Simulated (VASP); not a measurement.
OSZICAR of a VASP run on Ge (diamond):

File OSZICAR:
```
       N       E                     dE             d eps       ncg     rms          rms(c)
DAV:   1     0.453178094885E+03    0.45318E+03   -0.25455E+04  1324   0.404E+03
DAV:   2     0.544270254174E+02   -0.39875E+03   -0.39368E+03  1188   0.758E+02
DAV:   3    -0.175838048552E+02   -0.72011E+02   -0.71632E+02  1387   0.202E+02
DAV:   4    -0.209948828941E+02   -0.34111E+01   -0.34062E+01  1316   0.529E+01
DAV:   5    -0.210626028246E+02   -0.67720E-01   -0.67712E-01  1434   0.824E+00    0.474E+00
DAV:   6    -0.208237918296E+02    0.23881E+00   -0.11179E-01  1328   0.230E+00    0.273E+00
DAV:   7    -0.207013929366E+02    0.12240E+00   -0.20231E-01  1303   0.254E+00    0.191E-01
DAV:   8    -0.207030461470E+02   -0.16532E-02   -0.13661E-02  1379   0.111E+00    0.837E-02
DAV:   9    -0.207031686206E+02   -0.12247E-03   -0.25153E-04  1462   0.109E-01    0.232E-02
DAV:  10    -0.207031613442E+02    0.72765E-05   -0.19201E-05  1479   0.595E-02    0.121E-02
DAV:  11    -0.207031608965E+02    0.44764E-06   -0.28431E-06  1001   0.179E-02
   1 F= -.20703161E+02 E0= -.20703160E+02  d E =-.207032E+02
       N       E                     dE             d eps       ncg     rms          rms(c)
DAV:   1    -0.207806045565E+02   -0.77443E-01   -0.12074E+00  1472   0.127E+01    0.173E+00
DAV:   2    -0.207351638190E+02    0.45441E-01   -0.12773E-01  1386   0.624E+00    0.101E+00
DAV:   3    -0.207105847543E+02    0.24579E-01   -0.34361E-02  1615   0.323E+00    0.160E-01
DAV:   4    -0.207110097954E+02   -0.42504E-03   -0.12631E-02  1329   0.146E+00    0.812E-02
DAV:   5    -0.207109477964E+02    0.61999E-04   -0.66480E-04  1493   0.377E-01    0.230E-02
DAV:   6    -0.207109484177E+02   -0.62123E-06   -0.11219E-04  1286   0.132E-01    0.122E-02
DAV:   7    -0.207109484494E+02   -0.31685E-07   -0.73950E-06  1300   0.347E-02
   2 F= -.20710948E+02 E0= -.20710896E+02  d E =-.778755E-02
       N       E                     dE             d eps       ncg     rms          rms(c)
DAV:   1    -0.207436927366E+02   -0.32744E-01   -0.53877E-01  1446   0.861E+00    0.116E+00
DAV:   2    -0.207233824715E+02    0.20310E-01   -0.57942E-02  1383   0.424E+00    0.671E-01
DAV:   3    -0.207125107193E+02    0.10872E-01   -0.15925E-02  1638   0.219E+00    0.110E-01
DAV:   4    -0.207126695427E+02   -0.15882E-03   -0.56626E-03  1337   0.983E-01    0.545E-02
DAV:   5    -0.207126418004E+02    0.27742E-04   -0.27005E-04  1482   0.239E-01    0.153E-02
DAV:   6    -0.207126433593E+02   -0.15590E-05   -0.45805E-05  1269   0.804E-02    0.816E-03
DAV:   7    -0.207126432819E+02    0.77471E-07   -0.25046E-06   977   0.208E-02
   3 F= -.20712643E+02 E0= -.20712399E+02  d E =-.948239E-02
       N       E                     dE             d eps       ncg     rms          rms(c)
DAV:   1    -0.207181206913E+02   -0.54773E-02   -0.92109E-02  1446   0.360E+00    0.476E-01
DAV:   2    -0.207146551017E+02    0.34656E-02   -0.99668E-03  1375   0.178E+00    0.276E-01
DAV:   3    -0.207128174168E+02    0.18377E-02   -0.28543E-03  1607   0.913E-01    0.461E-02
DAV:   4    -0.207128387788E+02   -0.21362E-04   -0.97728E-04  1344   0.413E-01    0.225E-02
DAV:   5    -0.207128341350E+02    0.46438E-05   -0.41226E-05  1476   0.929E-02    0.636E-03
DAV:   6    -0.207128345805E+02   -0.44544E-06   -0.68157E-06  1198   0.292E-02
   4 F= -.20712835E+02 E0= -.20712552E+02  d E =-.967368E-02
       N       E                     dE             d eps       ncg     rms          rms(c)
DAV:   1    -0.207706070996E+02   -0.57773E-01   -0.88537E-01  1520   0.135E+01    0.148E+00
DAV:   2    -0.207309372036E+02    0.39670E-01   -0.10118E-01  1432   0.511E+00    0.797E-01
DAV:   3    -0.207146083061E+02    0.16329E-01   -0.29844E-02  1596   0.256E+00    0.169E-01
DAV:   4    -0.207140868777E+02    0.52143E-03   -0.60207E-03  1327   0.103E+00    0.724E-02
DAV:   5    -0.207140514232E+02    0.35455E-04   -0.24600E-04  1494   0.164E-01    0.310E-02
DAV:   6    -0.207140514272E+02   -0.40345E-08   -0.47562E-05  1364   0.102E-01    0.141E-03
DAV:   7    -0.207140514954E+02   -0.68132E-07   -0.10972E-06   721   0.117E-02
   5 F= -.20714051E+02 E0= -.20713787E+02  d E =-.121691E-02
       N       E                     dE             d eps       ncg     rms          rms(c)
DAV:   1    -0.207167928562E+02   -0.27414E-02   -0.40800E-02  1528   0.285E+00    0.320E-01
DAV:   2    -0.207149280496E+02    0.18648E-02   -0.46963E-03  1409   0.112E+00    0.173E-01
DAV:   3    -0.207141683759E+02    0.75967E-03   -0.13762E-03  1595   0.554E-01    0.375E-02
DAV:   4    -0.207141437316E+02    0.24644E-04   -0.28055E-04  1319   0.223E-01    0.159E-02
DAV:   5    -0.207141421086E+02    0.16230E-05   -0.11316E-05  1475   0.351E-02    0.667E-03
DAV:   6    -0.207141420976E+02    0.11039E-07   -0.18912E-06   735   0.208E-02
   6 F= -.20714142E+02 E0= -.20713878E+02  d E =-.130752E-02
```

Task: Which electronic solver shows in the log?

Result: It is blocked Davidson (ALGO = Normal, or the opening steps of other solvers). The INCAR had ALGO = Normal.

Task: Did the run meet its stopping thresholds, and does that make the final energy converged?

Result: The calculation finished and met its thresholds, but these say nothing of the k-mesh, which is a coarse 4×5×5 here. The energy isn't shown to be converged with it. The run stopped with EDIFF = 1E-6, NELM = 100, NSW = 60 and EDIFFG = -0.02 after 6 ionic steps (LDA (Ceperley-Alder, Perdew-Zunger), plane waves, VASP's LDA PAW potentials (set 64)).

The crystal is Ge in the diamond structure, in a four-atom tetragonal cell. This run relaxes its shape and volume. The k-mesh lacks the cubic symmetry, and the cell ends slightly distorted from cubic diamond (5.564 × 3.993 × 3.993 Å), which shouldn't be read as a property of Ge. Symmetry was kept, so distortions that lower it aren't found. The start is the result of an earlier pass.
